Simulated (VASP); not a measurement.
# Initial- and final-state core-level shifts of Al5Ir3

Which atoms of Al5Ir3 bind their core electrons more tightly, and does the hole change the order?

Method: PBE; plane waves and PAW (Al, Ir), in the first sound run; inputs show where later runs differ, in VASP 6.6.1.

## 1. The starting structure

The cell holds 16 atoms: 10 Al and 6 Ir. Its edges and angles: a = 7.956 Å, b = 9.329 Å, c = 11.251 Å, α = 90.0°, β = 135.0°, γ = 129.8°. It derives from Al and Ir. Random alloy: site Al, solute Ir, share 0.375, order random, lattice volume linear between typed atomic volumes.

Coordinates:

```xyz
16
Lattice="-7.9559 0.0000 0.0000 5.9669 -5.9669 3.9779 7.9559 7.9559 0.0000" Properties=species:S:1:pos:R:3 pbc="T T T"
Al    3.9779   -1.9890    1.9890
Al    7.9559    1.9890    1.9890
Al    0.0000    0.0000    0.0000
Al    1.9890    1.9890    0.0000
Al    3.9779    3.9779    0.0000
Al    0.0000   -1.9890    1.9890
Al    3.9779    1.9890    1.9890
Al    5.9669    3.9779    1.9890
Al    0.0000    3.9779    0.0000
Al    1.9890    5.9669    0.0000
Ir    5.9669    0.0000    1.9890
Ir    9.9449    3.9779    1.9890
Ir    5.9669    5.9669    0.0000
Ir    1.9890    0.0000    1.9890
Ir   -3.9779    0.0000    0.0000
Ir   -1.9890    1.9890    0.0000
```

## 2. Relaxation

The atoms are relaxed first inside the given cell, which is kept (ISIF = 0), since local probes depend on the positions.

Input file INCAR:

```
SYSTEM = Al5Ir3
PREC = Normal
ENCUT = 330
EDIFF = 1E-05
NELM = 100
ISMEAR = 0
SIGMA = 0.1
LREAL = Auto
ALGO = Fast
GGA = PE
NBANDS = 58
LASPH = .TRUE.
LWAVE = .FALSE.
LCHARG = .FALSE.
KPAR = 8
IBRION = 2
NSW = 50
ISIF = 0
EDIFFG = -0.05
```

Input file POSCAR:

```
Al5Ir3
1.0
   -7.9558933610      0.0000000000      0.0000000000
    5.9669200207     -5.9669200207      3.9779466805
    7.9558933610      7.9558933610      0.0000000000
Al Ir
10 6
Direct
    0.0000000000      0.5000000000      0.1250000000
    0.0000000000      0.5000000000      0.6250000000
    0.0000000000      0.0000000000      0.0000000000
    0.0000000000      0.0000000000      0.2500000000
    0.0000000000      0.0000000000      0.5000000000
    0.5000000000      0.5000000000      0.1250000000
    0.5000000000      0.5000000000      0.6250000000
    0.5000000000      0.5000000000      0.8750000000
    0.5000000000      0.0000000000      0.5000000000
    0.5000000000      0.0000000000      0.7500000000
    0.0000000000      0.5000000000      0.3750000000
    0.0000000000      0.5000000000      0.8750000000
    0.0000000000      0.0000000000      0.7500000000
    0.5000000000      0.5000000000      0.3750000000
    0.5000000000      0.0000000000      0.0000000000
    0.5000000000      0.0000000000      0.2500000000
```

Input file KPOINTS:

```
Automatic mesh
0
Gamma
7 5 4
0 0 0
```

The projector-augmented-wave data sets are Al and Ir (PBE family, release 64).

Started as:

```
$ mpirun -np 8 vasp_std
```

What it wrote:

```text
[banner, memory and clock lines left out]
running    8 mpi-ranks, on    1 nodes
 distrk:  each k-point on    1 cores,    8 groups
 distr:  one band on    1 cores,    1 groups

 POSCAR found type information on POSCAR AlIr
 POSCAR found :  2 types and      16 ions
|                                                                             |
|           W    W    AA    RRRRR   N    N  II  N    N   GGGG   !!!           |
|           W    W   A  A   R    R  NN   N  II  NN   N  G    G  !!!           |
|           W    W  A    A  R    R  N N  N  II  N N  N  G       !!!           |
|           W WW W  AAAAAA  RRRRR   N  N N  II  N  N N  G  GGG   !            |
|           WW  WW  A    A  R   R   N   NN  II  N   NN  G    G                |
|           W    W  A    A  R    R  N    N  II  N    N   GGGG   !!!           |
|                                                                             |
|     For optimal performance we recommend to set                             |
|       NCORE = 2 up to number-of-cores-per-socket                            |
|     NCORE specifies how many cores store one orbital (NPAR=cpu/NCORE).      |
|     This setting can greatly improve the performance of VASP for DFT.       |
|     The default, NCORE=1 might be grossly inefficient on modern             |
|     multi-core architectures or massively parallel machines. Do your        |
|     Unfortunately you need to use the default for GW and RPA                |
|     calculations (for HF NCORE is supported but not extensively tested      |
|     yet).                                                                   |
|                                                                             |

 LDA part: xc-table for (Slater+PW92), standard interpolation
|                                                                             |
|           W    W    AA    RRRRR   N    N  II  N    N   GGGG   !!!           |
|           W    W   A  A   R    R  NN   N  II  NN   N  G    G  !!!           |
|           W    W  A    A  R    R  N N  N  II  N N  N  G       !!!           |
|           W WW W  AAAAAA  RRRRR   N  N N  II  N  N N  G  GGG   !            |
|           WW  WW  A    A  R   R   N   NN  II  N   NN  G    G                |
|           W    W  A    A  R    R  N    N  II  N    N   GGGG   !!!           |
|                                                                             |
|     Your reciprocal lattice and k-lattice belong to different lattice       |
|     classes:                                                                |
|                                                                             |
|        The reciprocal lattice is base-centered monoclinic,                  |
|        whereas your k-lattice is triclinic.                                 |
|                                                                             |
|     Results are often still useful ...                                      |
|                                                                             |

 POSCAR, INCAR and KPOINTS ok, starting setup
 FFT: planning ... GRIDC
 FFT: planning ... GRID_SOFT
 FFT: planning ... GRID
 WAVECAR not read
 entering main loop
       N       E                     dE             d eps       ncg     rms          rms(c)
DAV:   1     0.363212857698E+03    0.36321E+03   -0.24919E+04  8236   0.881E+02
DAV:   2    -0.647911249221E+02   -0.42800E+03   -0.39374E+03  8348   0.284E+02
DAV:   3    -0.101267795621E+03   -0.36477E+02   -0.33913E+02 10976   0.674E+01
DAV:   4    -0.102737323734E+03   -0.14695E+01   -0.14511E+01 10600   0.152E+01
DAV:   5    -0.102776272128E+03   -0.38948E-01   -0.38871E-01 10192   0.229E+00    0.259E+01
RMM:   6    -0.100093379371E+03    0.26829E+01   -0.28646E+01  8236   0.255E+01    0.124E+01
RMM:   7    -0.979904272980E+02    0.21030E+01   -0.40538E+00  8236   0.136E+01    0.571E+00
RMM:   8    -0.978403764565E+02    0.15005E+00   -0.11914E+00  8298   0.510E+00    0.342E+00
RMM:   9    -0.976686460292E+02    0.17173E+00   -0.48837E-01  8265   0.346E+00    0.124E+00
RMM:  10    -0.976741161510E+02   -0.54701E-02   -0.24871E-01  9390   0.150E+00    0.818E-01
RMM:  11    -0.976660037731E+02    0.81124E-02   -0.32949E-02  8369   0.758E-01    0.350E-01
RMM:  12    -0.976662806115E+02   -0.27684E-03   -0.11927E-02  8675   0.427E-01    0.255E-01
RMM:  13    -0.976659045830E+02    0.37603E-03   -0.35381E-03  8643   0.253E-01    0.130E-01
RMM:  14    -0.976659372549E+02   -0.32672E-04   -0.13583E-03  9397   0.126E-01    0.596E-02
RMM:  15    -0.976659349194E+02    0.23355E-05   -0.21490E-04  8534   0.688E-02    0.319E-02
RMM:  16    -0.976659366475E+02   -0.17281E-05   -0.85616E-05  7971   0.368E-02
   1 F= -.97665937E+02 E0= -.97646000E+02  d E =-.976659E+02
 curvature:   0.00 expect dE= 0.000E+00 dE for cont linesearch  0.000E+00
 trial: gam= 0.00000 g(F)=  0.969E+00 g(S)=  0.000E+00 ort = 0.000E+00 (trialstep = 0.100E+01)
 search vector abs. value=  0.969E+00
 bond charge predicted
       N       E                     dE             d eps       ncg     rms          rms(c)
DAV:   1    -0.982510140835E+02   -0.58508E+00   -0.14193E+02  8244   0.376E+01    0.196E+00
RMM:   2    -0.984428496641E+02   -0.19184E+00   -0.24122E+00  8236   0.933E+00    0.200E+00
RMM:   3    -0.985048773924E+02   -0.62028E-01   -0.95540E-01 10370   0.404E+00    0.112E+00
RMM:   4    -0.984993319631E+02    0.55454E-02   -0.74909E-02  9139   0.101E+00    0.108E+00
RMM:   5    -0.984921711309E+02    0.71608E-02   -0.93014E-03  8299   0.445E-01    0.853E-01
RMM:   6    -0.984856859680E+02    0.64852E-02   -0.39612E-02  8392   0.743E-01    0.267E-01
RMM:   7    -0.984865590236E+02   -0.87306E-03   -0.12401E-02  8598   0.509E-01    0.206E-01
RMM:   8    -0.984856049884E+02    0.95404E-03   -0.23122E-03  8359   0.255E-01    0.107E-01
RMM:   9    -0.984851443137E+02    0.46067E-03   -0.17635E-03  8236   0.149E-01    0.488E-02
RMM:  10    -0.984851551644E+02   -0.10851E-04   -0.28503E-04  8613   0.766E-02    0.339E-02
RMM:  11    -0.984851613282E+02   -0.61638E-05   -0.62177E-05  7390   0.334E-02
   2 F= -.98485161E+02 E0= -.98467162E+02  d E =-.819225E+00
[... from here on, the cycles between the ionic steps are left out ...]
   3 F= -.99263414E+02 E0= -.99246016E+02  d E =-.159748E+01
   4 F= -.99314422E+02 E0= -.99297860E+02  d E =-.164849E+01
   5 F= -.99585534E+02 E0= -.99569163E+02  d E =-.271112E+00
   6 F= -.99695680E+02 E0= -.99680256E+02  d E =-.381258E+00
   7 F= -.99853358E+02 E0= -.99838352E+02  d E =-.157678E+00
   8 F= -.99879164E+02 E0= -.99863606E+02  d E =-.183484E+00
   9 F= -.99944150E+02 E0= -.99928285E+02  d E =-.649862E-01
  10 F= -.99946840E+02 E0= -.99931046E+02  d E =-.676762E-01
  11 F= -.99988445E+02 E0= -.99973699E+02  d E =-.416048E-01
  12 F= -.99993531E+02 E0= -.99979340E+02  d E =-.466913E-01
  13 F= -.10002365E+03 E0= -.10001031E+03  d E =-.301231E-01
  14 F= -.10002479E+03 E0= -.10001162E+03  d E =-.312556E-01
  15 F= -.10003800E+03 E0= -.10002520E+03  d E =-.132166E-01
  16 F= -.10003804E+03 E0= -.10002523E+03  d E =-.132539E-01
  17 F= -.10004214E+03 E0= -.10002927E+03  d E =-.409617E-02
  18 F= -.10004223E+03 E0= -.10002938E+03  d E =-.419178E-02
 curvature:  -1.50 expect dE=-0.148E-02 dE for cont linesearch -0.172E-05
 trial: gam= 0.23453 g(F)=  0.991E-03 g(S)=  0.000E+00 ort = 0.769E-04 (trialstep = 0.247E+01)
 search vector abs. value=  0.131E-02
 bond charge predicted
       N       E                     dE             d eps       ncg     rms          rms(c)
DAV:   1    -0.100042908973E+03   -0.68070E-03   -0.76915E-01  8240   0.272E+00    0.818E-02
RMM:   2    -0.100043504528E+03   -0.59555E-03   -0.80148E-03  8236   0.450E-01    0.691E-02
RMM:   3    -0.100043686760E+03   -0.18223E-03   -0.22188E-03 10066   0.208E-01    0.495E-02
RMM:   4    -0.100043670370E+03    0.16391E-04   -0.29343E-04  9402   0.647E-02    0.425E-02
RMM:   5    -0.100043635171E+03    0.35198E-04   -0.70339E-05  7609   0.324E-02    0.248E-02
RMM:   6    -0.100043632203E+03    0.29687E-05   -0.10688E-04  7817   0.388E-02    0.123E-02
RMM:   7    -0.100043630237E+03    0.19662E-05   -0.19081E-05  5335   0.249E-02
  19 F= -.10004363E+03 E0= -.10003065E+03  d E =-.139754E-02
 trial-energy change:   -0.001398  1 .order   -0.001503   -0.002489   -0.000517
 step:   3.7167(harm=  3.1119)  dis= 0.00893  next Energy=  -100.043748 (dE=-0.151E-02)
 reached required accuracy - stopping structural energy minimisation
```

It took 20 min on 8 MPI ranks of Intel Xeon Platinum 8488C (Sapphire Rapids), shared host; peak memory 4.6 GiB.

The logs omit lines about the potential files and the build; timing stands in the text.

From OUTCAR (step 2):

```text
ion  position               nearest neighbor table
   1  0.000  0.500  0.125-   9 2.81  16 2.81  10 2.81  15 2.81  11 2.81   8 2.81  12 2.81  14 2.81
                            13 2.81   5 2.81   5 2.81  13 2.81
   2  0.000  0.500  0.625-  10 2.81  15 2.81   9 2.81  16 2.81   8 2.81  14 2.81  11 2.81  12 2.81
                             4 2.81   3 2.81   4 2.81   3 2.81
   3  0.000  0.000  0.000-   6 2.81  14 2.81   7 2.81   8 2.81  16 2.81  10 2.81  13 2.81   4 2.81
                             2 2.81  11 2.81   2 2.81  11 2.81
   4  0.000  0.000  0.250-   7 2.81  14 2.81   6 2.81   8 2.81   5 2.81  15 2.81   3 2.81   9 2.81
                            12 2.81   2 2.81  12 2.81   2 2.81
   5  0.000  0.000  0.500-   7 2.81   8 2.81   6 2.81  14 2.81  13 2.81  16 2.81   4 2.81  10 2.81
                             1 2.81  12 2.81   1 2.81  12 2.81
   6  0.500  0.500  0.125-   4 2.81   5 2.81   3 2.81  13 2.81  14 2.81  12 2.81   8 2.81  11 2.81
                            10 2.81   9 2.81   9 2.81  10 2.81
   7  0.500  0.500  0.625-   3 2.81  13 2.81   4 2.81   5 2.81  14 2.81  11 2.81  12 2.81   8 2.81
                            16 2.81  15 2.81  16 2.81  15 2.81
   8  0.500  0.500  0.875-   3 2.81   4 2.81   5 2.81  13 2.81   7 2.81   2 2.81   1 2.81   6 2.81
                             9 2.81  16 2.81  16 2.81   9 2.81
   9  0.500  0.000  0.500-   2 2.81  12 2.81   1 2.81  11 2.81  16 2.81   4 2.81  10 2.81  13 2.81
                             6 2.81   8 2.81   8 2.81   6 2.81
  10  0.500  0.000  0.750-   1 2.81  12 2.81   2 2.81  11 2.81  15 2.81   5 2.81   9 2.81   3 2.81
                            14 2.81   6 2.81  14 2.81   6 2.81
  11  0.000  0.500  0.375-   9 2.81  10 2.81  15 2.81  16 2.81   2 2.81   6 2.81   7 2.81   1 2.81
                             3 2.81  13 2.81   3 2.81  13 2.81
  12  0.000  0.500  0.875-  15 2.81  16 2.81   9 2.81  10 2.81   2 2.81   7 2.81   6 2.81   1 2.81
                             5 2.81   4 2.81   5 2.81   4 2.81
  13  0.000  0.000  0.750-   6 2.81   8 2.81   7 2.81  14 2.81  15 2.81   9 2.81   3 2.81   5 2.81
                            11 2.81   1 2.81   1 2.81  11 2.81
  14  0.500  0.500  0.375-   5 2.81  13 2.81   3 2.81   4 2.81   2 2.81   1 2.81   6 2.81   7 2.81
                            15 2.81  10 2.81  15 2.81  10 2.81
  15  0.500  0.000  0.000-   1 2.81  11 2.81   2 2.81  12 2.81  16 2.81  13 2.81  10 2.81   4 2.81
                             7 2.81  14 2.81  14 2.81   7 2.81
  16  0.500  0.000  0.250-   2 2.81  11 2.81   1 2.81  12 2.81  15 2.81   3 2.81   9 2.81   5 2.81
                             8 2.81   7 2.81   7 2.81   8 2.81

  LATTYP: Found a base centered monoclinic cell.
 ALAT       =     9.7439395911
 B/A-ratio  =     1.1547005384
 C/A-ratio  =     0.5000000000
 COS(beta)  =    -0.3333333333

 Subroutine GETGRP returns: Found  1 space group operations
 (whereof  1 operations were pure point group operations)

The static configuration has the point symmetry C_1 .

 Found     71 irreducible k-points:

   k-points           NKPTS =     71   k-points in BZ     NKDIM =     71   number of bands    NBANDS=     58

   dimension x,y,z NGX =    36 NGY =   42 NGZ =   50
   dimension x,y,z NGXF=    72 NGYF=   84 NGZF=  100

   ENCUT  =  330.0 eV  24.25 Ry    4.92 a.u.  11.78 13.82 16.67*2*pi/ulx,y,z

   NELECT =      84.0000    total number of electrons

 k-points in reciprocal lattice and weights: Automatic mesh
   0.00000000  0.00000000  0.00000000       0.007
   0.14285714  0.00000000  0.00000000       0.014
   0.28571429 -0.00000000  0.00000000       0.014
   0.42857143 -0.00000000  0.00000000       0.014
   0.00000000  0.20000000  0.00000000       0.014
   0.14285714  0.20000000  0.00000000       0.014
   0.28571429  0.20000000  0.00000000       0.014
   0.42857143  0.20000000  0.00000000       0.014
  -0.42857143  0.20000000  0.00000000       0.014
[...]
-0.28571429  0.40000000  0.50000000       0.014
  -0.14285714  0.40000000  0.50000000       0.014

 average (electrostatic) potential at core
       1 -72.3567       2 -72.3628       3 -72.2206       4 -72.2252       5 -72.2351
       6 -72.2950       7 -72.2625       8 -72.1688       9 -72.0636      10 -71.8801
      11 -49.9522      12 -49.9058      13 -50.0278      14 -49.9747      15 -49.6290
      16 -49.9366

 E-fermi :   8.1270

 k-point     1 :       0.0000    0.0000    0.0000
  band No.  band energies     occupation
    ...
     38       7.1212      2.00000
     39       7.4315      2.00000
     40       7.4989      2.00000
     41       7.5151      2.00000
     42       8.0446      1.75596
     43       8.5097      0.00000
     44       8.8475      0.00000
     45       9.2388      0.00000
     46       9.7279      0.00000
     47      10.4980      0.00000
    ...

 k-point     2 :       0.1429    0.0000    0.0000
  band No.  band energies     occupation
    ...
     38       6.8740      2.00000
     39       7.0755      2.00000
     40       7.2320      2.00000
     41       7.3716      2.00000
     42       7.5732      2.00000
     43       8.7601      0.00000
     44       9.0808      0.00000
     45       9.5679      0.00000
     46       9.8399      0.00000
     47      10.0118      0.00000
    ...

 k-point     3 :       0.2857   -0.0000    0.0000
  band No.  band energies     occupation
    ...
     39       7.1550      2.00000
     40       7.3721      2.00000
     41       7.4885      2.00000
     42       8.0077      1.90842
     43       8.0508      1.71840
     44       8.4893      0.00000
     45       9.0684      0.00000
     46       9.2676      0.00000
     47       9.6707      0.00000
     48      10.0742      0.00000
    ...

  energy-cutoff  :      330.00
  volume of cell :      251.79
      direct lattice vectors                 reciprocal lattice vectors
    -7.955893361  0.000000000  0.000000000    -0.125692987  0.125692987  0.377078961
     5.966920021 -5.966920021  3.977946681     0.000000000  0.000000000  0.251385974
     7.955893361  7.955893361  0.000000000     0.000000000  0.125692987  0.188539480

 POSITION                                       TOTAL-FORCE (eV/Angst)
 -----------------------------------------------------------------------------------
     -3.82805     -1.63993      1.91245        -0.010071     -0.018176     -0.012714
      0.12620      2.06373      1.93701         0.000606      0.003819     -0.001410
      7.68040      7.85517      0.01647        -0.004183      0.008251      0.006846
      0.20759     -4.04522      3.96450         0.003916      0.012097      0.010833
      2.01399     -1.99255      3.87353        -0.006784     -0.007502      0.009565
     -0.04436     -2.08412      1.94167         0.006668     -0.003711     -0.010678
      3.76344      1.43585      2.13905         0.024674     -0.015030      0.017537
      5.76093      3.92097      2.10309        -0.001712     -0.022451      0.012988
      6.06668     -1.88916      3.96678        -0.004019      0.001991      0.005433
      2.09961      6.12991      0.05997        -0.020861     -0.000458     -0.012188
      6.30405      0.07637      2.17601         0.007018      0.020216     -0.012475
      2.01036      4.06206      1.68720        -0.003875      0.028267     -0.018527
      5.98265      5.59812      0.17437        -0.000379     -0.001775      0.027015
      1.51026     -0.08819      1.86809        -0.005284      0.010565      0.001762
      1.94790     -5.88727      3.94548         0.004330      0.001001     -0.014242
     -1.82218      2.39606      0.05791         0.009953     -0.017104     -0.009746
 -----------------------------------------------------------------------------------
    total drift:                               -0.034755      0.009037     -0.001419

  FREE ENERGIE OF THE ION-ELECTRON SYSTEM (eV)
  ---------------------------------------------------
  free  energy   TOTEN  =      -100.0436302366 eV

  energy  without entropy=     -100.0176719394  energy(sigma->0) =     -100.03065109

 reached required accuracy - stopping structural energy minimisation

[... 3 further parts left out ...]
```

CONTCAR:

```
Al5Ir3
   1.00000000000000
    -7.9558933610000002    0.0000000000000000    0.0000000000000000
     5.9669200206999999   -5.9669200206999999    3.9779466805000001
     7.9558933610000002    7.9558933610000002    0.0000000000000000
  Al              Ir
    10     6
Direct
     0.9961764540536785    0.4807640178599174    0.1544447621930372
     0.9739385890264571    0.4869369609991480    0.6245986754879814
     0.0281788607196708    0.0041410572850013    0.9904453644779736
     0.9603801432919256    0.9966189987974274    0.2390078762722151
     0.9570335407298358    0.9737513368120752    0.4798643248852781
     0.4757797562013364    0.4881080965362012    0.1041223181860798
     0.5140301462704062    0.5377281561645867    0.5837722145162917
     0.5617600541329667    0.5286865622455840    0.8893532544071742
     0.4957943201044856    0.9971919300925279    0.5104395447825422
     0.5291920860175757    0.0150746734323061    0.7817924906193187
     0.0377532838374628    0.5470194789518704    0.4198634462797687
     0.8940909392435995    0.4241377914438749    0.8286753880021693
     0.0174178574297400    0.0438338525113313    0.7365200726270889
     0.5035026407110879    0.4696114588649115    0.3411236889646886
     0.5029323140229254    0.9918384159860040    0.0038904809778545
     0.5520390142068460    0.0145572120172332    0.3120860973205378
```

(Continued in part 2 of 3.)

[Lines on the potential files, build, host, timing and source positions are cut from VASP's logs without a mark.]

[Logs are printed without paths, hosts, clocks, repeated set-up lines and the standing remarks that a program may print on its own settings, such as how far it seeks lower states.]

[Hosts, paths, dates, database ids (printed as entryN), source tags and the programs' standing remarks are cut or masked in the printed files.]
